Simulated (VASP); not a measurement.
VASP runs on HfO2 (space group P4_2/nmc) share one base input (PBE GGA, plane waves, VASP's PBE PAW potentials (set 64)) and change the settings named in each case.

POSCAR:
```
HfO2
5.1237620
  0.6879574032   0.0000000000   0.0000000000
  0.0000000000   0.6879574032   0.0000000000
  0.0000000000   0.0000000000   1.0000000000
Hf O
2 4
Direct
  0.5000000000   0.5000000000   0.5000000000
  0.0000000000   0.0000000000   0.0000000000
  0.0000000000   0.5000000000   0.6972100000
  0.0000000000   0.5000000000   0.1972100000
  0.5000000000   0.0000000000   0.8027900000
  0.5000000000   0.0000000000   0.3027900000
```

INCAR:
```
SYSTEM = HfO2
PREC = Accurate; ENCUT = 400; LREAL = .False.
LASPH = .True.
EDIFF = 1E-6; NELM = 100; ALGO = Normal
LMAXMIX = 6
ISMEAR = -1; SIGMA = 0.01
GGA = PE
ISIF = 2
LWAVE = .False.; LCHARG = .False.
```

KPOINTS:
```
K-points
0
Gamma
8 8 5
```

POTCAR, in this order: Hf_pv O (PBE.64 set). Program: vasp_std.

```json
[
 {"change": "base run", "E(σ→0) (eV/atom)": "-10.1034", "pressure (GPa)": "8.43", "largest force (eV/Å)": "0.255"},
 {"change": "GGA removed, POTCAR Hf_pv O (LDA.64 set)", "E(σ→0) (eV/atom)": "-11.0532", "pressure (GPa)": "-6.03", "largest force (eV/Å)": "0.153"},
 {"change": "GGA_COMPAT = .FALSE., LNONCOLLINEAR = .TRUE., LSORBIT = .TRUE., MAGMOM = 0.0 0.0 0.0 0.0 0.0 0.0 0.0 0.0 0.0 0.0 0.0 0.0 0.0 0.0 0.0 0.0 0.0 0.0, program vasp_ncl", "E(σ→0) (eV/atom)": "-10.3119", "pressure (GPa)": "8.47", "largest force (eV/Å)": "0.242"},
 {"change": "KPOINTS 2×2×1 Γ-centred mesh", "E(σ→0) (eV/atom)": "(withheld)", "pressure (GPa)": "(withheld)", "largest force (eV/Å)": "(withheld)"},
 {"change": "LDAU = .TRUE., LDAUJ = 0 0, LDAUL = 2 -1, LDAUTYPE = 2, LDAUU = 5.0 0", "E(σ→0) (eV/atom)": "(withheld)", "pressure (GPa)": "(withheld)", "largest force (eV/Å)": "(withheld)"}
]
```

Problem. Some entries are withheld; supply them.

Solution. 
- KPOINTS 2×2×1 Γ-centred mesh, E(σ→0) (eV/atom): -9.9425
- KPOINTS 2×2×1 Γ-centred mesh, pressure (GPa): 10.61
- KPOINTS 2×2×1 Γ-centred mesh, largest force (eV/Å): 0.066
- LDAU = .TRUE., LDAUJ = 0 0, LDAUL = 2 -1, LDAUTYPE = 2, LDAUU = 5.0 0, E(σ→0) (eV/atom): -9.0779
- LDAU = .TRUE., LDAUJ = 0 0, LDAUL = 2 -1, LDAUTYPE = 2, LDAUU = 5.0 0, pressure (GPa): 25.30
- LDAU = .TRUE., LDAUJ = 0 0, LDAUL = 2 -1, LDAUTYPE = 2, LDAUU = 5.0 0, largest force (eV/Å): 1.050

Energies of different potentials or functionals have different zeros.   At this cut-off the pressure may carry a Pulay error.

The structure comes from a computed database's HfO2 entry; how it stands against other phases isn't given here. The cell was not relaxed at this level, forces remain on its atoms, its lattice was scaled by up to 2.5 %.
